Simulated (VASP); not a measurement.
Calculation: PBE GGA, VASP's PBE PAW potentials (set 64) (plane waves; VASP).

A VASP calculation is set up with these files.

**POSCAR**
```
Cu(100) slab
1
    2.5678602332     0.0000000000     0.0000000000
    0.0000000000     2.5678602332     0.0000000000
    0.0000000000     0.0000000000    25.9838598724
Cu
6
Direct
  0.5000000000   1.0000000000   0.3261484538
  0.0000000000   0.5000000000   0.3942755412
  0.5000000000   1.0000000000   0.4647527954
  0.0000000000   0.5000000000   0.5352472046
  0.5000000000   1.0000000000   0.6057244588
  1.0000000000   0.5000000000   0.6738515462
```

KPOINTS:
```
kpoints
0
Gamma
11 11 1
0 0 0
```

### INCAR
```
SYSTEM = Cu(100) slab
PREC = Normal
ENCUT = 400
EDIFF = 1E-6
NELM = 100
ALGO = Normal
LREAL = .FALSE.
LASPH = .TRUE.
ISMEAR = 1
SIGMA = 0.1
GGA = PE
LMAXMIX = 4
LWAVE = .FALSE.
LCHARG = .FALSE.
NELMIN = 4
LDIPOL = .TRUE.
IDIPOL = 3
DIPOL = 0.5 0.5 0.5
LVHAR = .TRUE.
LORBIT = 11
```

POTCAR, in this order: Cu (PBE.64 set). Program: vasp_std. Read from the step before: WAVECAR.

The run wrote:

File OUTCAR:
```
 ion  position               nearest neighbor table
   1  0.500  0.000  0.326-   2 2.54   2 2.54   2 2.54   2 2.54
   2  0.000  0.500  0.394-   1 2.54   1 2.54   1 2.54   1 2.54   3 2.58   3 2.58   3 2.58   3 2.58
  LATTYP: Found a simple tetragonal cell.
 ALAT       =     2.5678602332
 C/A-ratio  =    10.1188762287
 Subroutine PRICEL returns:
 Original cell was already a primitive cell.
 Subroutine GETGRP returns: Found 16 space group operations
The static configuration has the point symmetry D_2d.
 The point group associated with its full space group is D_4h.
The dynamic configuration has the point symmetry D_2d.
 Subroutine INISYM returns: Found 16 space group operations
 Subroutine IBZKPT returns following result:
 Found     21 irreducible k-points:

 Following reciprocal coordinates:
            Coordinates               Weight
  0.000000  0.000000  0.000000      1.000000
  0.090909  0.000000  0.000000      4.000000
  0.181818  0.000000  0.000000      4.000000
  0.272727  0.000000  0.000000      4.000000
  0.363636  0.000000  0.000000      4.000000
  0.454545  0.000000  0.000000      4.000000
  0.090909  0.090909  0.000000      4.000000
  0.181818  0.090909  0.000000      8.000000
  0.272727  0.090909  0.000000      8.000000
  0.363636  0.090909  0.000000      8.000000
  0.454545  0.090909  0.000000      8.000000
  0.181818  0.181818  0.000000      4.000000
  0.272727  0.181818  0.000000      8.000000
  0.363636  0.181818  0.000000      8.000000
  0.454545  0.181818  0.000000      8.000000
  0.272727  0.272727  0.000000      4.000000
  0.363636  0.272727  0.000000      8.000000
  0.454545  0.272727  0.000000      8.000000
  0.363636  0.363636  0.000000      4.000000
  0.454545  0.363636  0.000000      8.000000
  0.454545  0.454545  0.000000      4.000000
   k-points           NKPTS =     21   k-points in BZ     NKDIM =     21   number of bands    NBANDS=     39
   number of dos      NEDOS =    301   number of ions     NIONS =      6
   total plane-waves  NPLWV =  25088
   dimension x,y,z NGX =    14 NGY =   14 NGZ =  128
   dimension x,y,z NGXF=    28 NGYF=   28 NGZF=  256
   ions per type =               6
   PREC   = normal    normal or accurate (medium, high low for compatibility)
   ISTART =      1    job   : 0-new  1-cont  2-samecut
   ICHARG =      0    charge: 1-file 2-atom 10-const
   ISPIN  =      1    spin polarized calculation?
   LNONCOLLINEAR =      F non collinear calculations
   LSORBIT =      F    spin-orbit coupling
   INIWAV =      1    electr: 0-lowe 1-rand  2-diag
   ENCUT  =  400.0 eV  29.40 Ry    5.42 a.u.   4.19  4.19 42.37*2*pi/ulx,y,z
   NELM   =    100;   NELMIN=  4; NELMDL=  0     # of ELM steps
   EDIFF  = 0.1E-05   stopping-criterion for ELM
   LREAL  =      F    real-space projection
   NLSPLINE    = F    spline interpolate recip. space projectors
   LMAXMIX     =    4 max onsite mixed and CHGCAR
   VOSKOWN=      0    Vosko Wilk Nusair interpolation
   EDIFFG = 0.1E-04   stopping-criterion for IOM
   NSW    =      0    number of steps for IOM
   NBLOCK =      1;   KBLOCK =      1    inner block; outer block
   IBRION =     -1    ionic relax: 0-MD 1-quasi-New 2-CG
   NFREE  =      0    steps in history (QN), initial steepest desc. (CG)
   ISIF   =      2    stress and relaxation
   ISYM   =      2    0-nonsym 1-usesym 2-fastsym
   TEIN   =    0.0    initial temperature
   TEBEG  =    0.0;   TEEND  =   0.0 temperature during run
   SMASS  =  -3.00    Nose mass-parameter (am)
   PSTRESS=    0.0 pullay stress
   NELECT =      66.0000    total number of electrons
   EFERMI =   0.00;   METHOD = LEGACY
   ISMEAR =     1;   SIGMA  =   0.10  broadening in eV -4-tet -1-fermi 0-gaus
   IALGO  =     38    algorithm
   LDIAG  =      T    sub-space diagonalisation (order eigenvalues)
...
```

### OSZICAR
```
       N       E                     dE             d eps       ncg     rms          rms(c)
DAV:   1    -0.212147146667E+02   -0.21215E+02   -0.41410E-04  2513   0.105E+00    0.493E-02
DAV:   2    -0.212148007374E+02   -0.86071E-04   -0.17240E-03  1948   0.244E+00    0.851E-02
DAV:   3    -0.212146064860E+02    0.19425E-03   -0.55463E-04  1894   0.143E+00    0.378E-03
DAV:   4    -0.212146100915E+02   -0.36055E-05   -0.39221E-05  2444   0.916E-02    0.382E-03
DAV:   5    -0.212146100726E+02    0.18932E-07   -0.18226E-06  1215   0.267E-02
   1 F= -.21214610E+02 E0= -.21214519E+02  d E =-.274473E-03
```

### OUTCAR
```
------------------------ aborting loop because EDIFF is reached ----------------------------------------
  FORCE on cell =-STRESS in cart. coord.  units (eV):
  Direction    XX          YY          ZZ          XY          YZ          ZX
  --------------------------------------------------------------------------------------
  Total       -1.6086814     -1.6086814     -0.5312155      0.0000000      0.0000000      0.0000000
  in kB      -15.0429912    -15.0429912     -4.9674661      0.0000000      0.0000000      0.0000000
  external PRESSURE =     -11.6844828 kB  Pullay stress =       0.0000000 kB
  volume of cell :      171.34
      direct lattice vectors                 reciprocal lattice vectors
     2.567860233  0.000000000  0.000000000     0.389429295  0.000000000  0.000000000
     0.000000000  2.567860233  0.000000000     0.000000000  0.389429295  0.000000000
     0.000000000  0.000000000 25.983859872     0.000000000  0.000000000  0.038485429
 POSITION                                       TOTAL-FORCE (eV/Angst)
 -----------------------------------------------------------------------------------
      1.28393      0.00000      8.47460         0.000000      0.000000      0.014061
      0.00000      1.28393     10.24480         0.000000      0.000000      0.019049
      1.28393      0.00000     12.07607         0.000000      0.000000     -0.015600
      0.00000      1.28393     13.90779         0.000000      0.000000      0.015600
      1.28393      0.00000     15.73906         0.000000      0.000000     -0.019049
      0.00000      1.28393     17.50926        -0.000000      0.000000     -0.014061
 -----------------------------------------------------------------------------------
    total drift:                                0.000000      0.000000      0.000000
  FREE ENERGIE OF THE ION-ELECTRON SYSTEM (eV)
  ---------------------------------------------------
  free  energy   TOTEN  =       -21.2146100726 eV

  energy  without entropy=      -21.2143355997  energy(sigma->0) =      -21.21451858

 total charge

# of ion       s       p       d       tot
------------------------------------------
    1        0.441   0.259   9.210   9.910
    2        0.442   0.373   9.175   9.990
    3        0.439   0.368   9.170   9.977
    4        0.439   0.368   9.170   9.977
    5        0.442   0.373   9.175   9.990
    6        0.441   0.259   9.210   9.910
--------------------------------------------------
tot          2.644   2.000  55.108  59.752
```
(Selected blocks of OUTCAR.)

The cell is a thin slab with vacuum, built from Cu (fcc): (100) face.
